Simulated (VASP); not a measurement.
These are PBE GGA, VASP's PBE PAW potentials (set 64) (plane waves; VASP) values and carry that method's errors.

VASP input:

**KPOINTS**
```
Automatic mesh
0
Gamma
8 8 8
0 0 0
```

### POSCAR
```
YN
1
    0.0000000000     2.4400000000     2.4400000000
    2.4400000000     0.0000000000     2.4400000000
    2.4400000000     2.4400000000     0.0000000000
Y N
1 1
Direct
  0.0000000000   0.0000000000   0.0000000000
  0.5000000000   0.5000000000   0.5000000000
```

INCAR:
```
SYSTEM = YN
PREC = Accurate
ENCUT = 520
EDIFF = 1E-6
NELM = 100
ALGO = Normal
LREAL = .FALSE.
LASPH = .TRUE.
ISMEAR = 0
SIGMA = 0.05
GGA = PE
LMAXMIX = 4
LWAVE = .FALSE.
LCHARG = .FALSE.
IBRION = 2
ISIF = 3
NSW = 60
EDIFFG = -0.01
```

POTCAR, in this order: Y_sv N (PBE.64 set). Program: vasp_std.

Output

File OUTCAR:
```
 ion  position               nearest neighbor table
   1  0.000  0.000  0.000-   2 2.44   2 2.44   2 2.44   2 2.44   2 2.44   2 2.44
   2  0.500  0.500  0.500-   1 2.44   1 2.44   1 2.44   1 2.44   1 2.44   1 2.44
  LATTYP: Found a face centered cubic cell.
 ALAT       =     4.8800000000
 Subroutine PRICEL returns:
 Original cell was already a primitive cell.
 Subroutine GETGRP returns: Found 48 space group operations
The static configuration has the point symmetry O_h .
The dynamic configuration has the point symmetry O_h .
 Subroutine INISYM returns: Found 48 space group operations
 Subroutine IBZKPT returns following result:
 Found     29 irreducible k-points:

 Following reciprocal coordinates:
            Coordinates               Weight
  0.000000  0.000000  0.000000      1.000000
  0.125000  0.000000  0.000000      8.000000
  0.250000  0.000000  0.000000      8.000000
  0.375000  0.000000  0.000000      8.000000
  0.500000  0.000000  0.000000      4.000000
  0.125000  0.125000  0.000000      6.000000
  0.250000  0.125000  0.000000     24.000000
  0.375000  0.125000  0.000000     24.000000
  0.500000  0.125000  0.000000     24.000000
 -0.375000  0.125000  0.000000     24.000000
 -0.250000  0.125000  0.000000     24.000000
 -0.125000  0.125000  0.000000     12.000000
  0.250000  0.250000  0.000000      6.000000
  0.375000  0.250000  0.000000     24.000000
  0.500000  0.250000  0.000000     24.000000
 -0.375000  0.250000  0.000000     24.000000
 -0.250000  0.250000  0.000000     12.000000
  0.375000  0.375000  0.000000      6.000000
  0.500000  0.375000  0.000000     24.000000
 -0.375000  0.375000  0.000000     12.000000
  0.500000  0.500000  0.000000      3.000000
  0.375000  0.250000  0.125000     24.000000
  0.500000  0.250000  0.125000     48.000000
 -0.375000  0.250000  0.125000     24.000000
...
```

**OSZICAR**
```
       N       E                     dE             d eps       ncg     rms          rms(c)
DAV:   1     0.579444385057E+02    0.57944E+02   -0.88851E+03   704   0.135E+03
DAV:   2    -0.184312023382E+02   -0.76376E+02   -0.69586E+02   888   0.260E+02
DAV:   3    -0.218010659017E+02   -0.33699E+01   -0.33470E+01   900   0.488E+01
DAV:   4    -0.219181425613E+02   -0.11708E+00   -0.11704E+00   900   0.900E+00
DAV:   5    -0.219204687683E+02   -0.23262E-02   -0.23261E-02   896   0.104E+00    0.317E+01
DAV:   6    -0.184037856743E+02    0.35167E+01   -0.17960E+01   812   0.309E+01    0.327E+01
DAV:   7    -0.182432952003E+02    0.16049E+00   -0.13180E+00   868   0.876E+00    0.242E+01
DAV:   8    -0.182350064848E+02    0.82887E-02   -0.27406E-01   848   0.497E+00    0.883E+00
DAV:   9    -0.182232536162E+02    0.11753E-01   -0.43204E-02   832   0.180E+00    0.699E-01
DAV:  10    -0.182234029507E+02   -0.14933E-03   -0.73351E-04   888   0.277E-01    0.615E-01
DAV:  11    -0.182236122470E+02   -0.20930E-03   -0.83466E-04   788   0.321E-01    0.104E-01
DAV:  12    -0.182236017644E+02    0.10483E-04   -0.79385E-05   832   0.809E-02    0.121E-01
DAV:  13    -0.182236012400E+02    0.52445E-06   -0.27259E-06   768   0.169E-02
   1 F= -.18223601E+02 E0= -.18223594E+02  d E =-.182236E+02
       N       E                     dE             d eps       ncg     rms          rms(c)
DAV:   1    -0.183161923395E+02   -0.92591E-01   -0.20556E+00   956   0.123E+01    0.317E+00
DAV:   2    -0.182351955704E+02    0.80997E-01   -0.17192E-01   840   0.363E+00    0.134E+00
DAV:   3    -0.182185513801E+02    0.16644E-01   -0.10680E-01  1056   0.211E+00    0.149E+00
DAV:   4    -0.182194720446E+02   -0.92066E-03   -0.61119E-03   920   0.590E-01    0.100E+00
DAV:   5    -0.182225694195E+02   -0.30974E-02   -0.39901E-03  1140   0.379E-01    0.100E-01
DAV:   6    -0.182226564042E+02   -0.86985E-04   -0.53848E-04  1064   0.169E-01    0.930E-02
DAV:   7    -0.182226932996E+02   -0.36895E-04   -0.62382E-05   860   0.833E-02    0.523E-03
DAV:   8    -0.182226937574E+02   -0.45782E-06   -0.46210E-06   836   0.154E-02
   2 F= -.18222694E+02 E0= -.18222693E+02  d E =0.907483E-03
       N       E                     dE             d eps       ncg     rms          rms(c)
DAV:   1    -0.182532292964E+02   -0.30536E-01   -0.57950E-01   972   0.653E+00    0.169E+00
DAV:   2    -0.182306675958E+02    0.22562E-01   -0.44882E-02   832   0.184E+00    0.678E-01
DAV:   3    -0.182259566887E+02    0.47109E-02   -0.26116E-02  1072   0.108E+00    0.760E-01
DAV:   4    -0.182261483438E+02   -0.19166E-03   -0.18511E-03   956   0.321E-01    0.509E-01
DAV:   5    -0.182269683784E+02   -0.82003E-03   -0.11080E-03  1124   0.185E-01    0.484E-02
DAV:   6    -0.182269850109E+02   -0.16633E-04   -0.10848E-04  1048   0.800E-02    0.506E-02
DAV:   7    -0.182270068406E+02   -0.21830E-04   -0.20997E-05  1032   0.422E-02    0.252E-03
DAV:   8    -0.182270065948E+02    0.24582E-06   -0.10776E-06   556   0.810E-03
   3 F= -.18227007E+02 E0= -.18227004E+02  d E =-.340535E-02
```

File OUTCAR:
```
------------------------ aborting loop because EDIFF is reached ----------------------------------------
  FORCE on cell =-STRESS in cart. coord.  units (eV):
  Direction    XX          YY          ZZ          XY          YZ          ZX
  --------------------------------------------------------------------------------------
  Total       -0.0004984     -0.0004984     -0.0004984      0.0000000      0.0000000     -0.0000000
  in kB       -0.0270689     -0.0270689     -0.0270689      0.0000000      0.0000000     -0.0000000
  external PRESSURE =      -0.0270689 kB  Pullay stress =       0.0000000 kB
  volume of cell :       29.50
      direct lattice vectors                 reciprocal lattice vectors
     0.000000000  2.452442690  2.452442690    -0.203878363  0.203878363  0.203878363
     2.452442690  0.000000000  2.452442690     0.203878363 -0.203878363  0.203878363
     2.452442690  2.452442690 -0.000000000     0.203878363  0.203878363 -0.203878363
 POSITION                                       TOTAL-FORCE (eV/Angst)
 -----------------------------------------------------------------------------------
      0.00000      0.00000      0.00000        -0.000000     -0.000000     -0.000000
      2.45244      2.45244      2.45244         0.000000      0.000000      0.000000
 -----------------------------------------------------------------------------------
    total drift:                                0.000000      0.000000      0.000000
  FREE ENERGIE OF THE ION-ELECTRON SYSTEM (eV)
  ---------------------------------------------------
  free  energy   TOTEN  =       -18.2270065948 eV

  energy  without entropy=      -18.2270009707  energy(sigma->0) =      -18.22700378

 reached required accuracy - stopping structural energy minimisation
```
(Selected blocks of OUTCAR.)

### CONTCAR
```
YN
   1.00000000000000
     0.0000000000000000    2.4524426896573619    2.4524426896573619
     2.4524426896573619    0.0000000000000000    2.4524426896573619
     2.4524426896573619    2.4524426896573619   -0.0000000000000000
  Y               N
     1     1
Direct
     0.0000000000000000    0.0000000000000000    0.0000000000000000
     0.5000000000000000    0.5000000000000000    0.5000000000000000
```

The compound is YN in the rock salt structure. This run relaxes it. Symmetry was kept, so distortions that lower it aren't found.
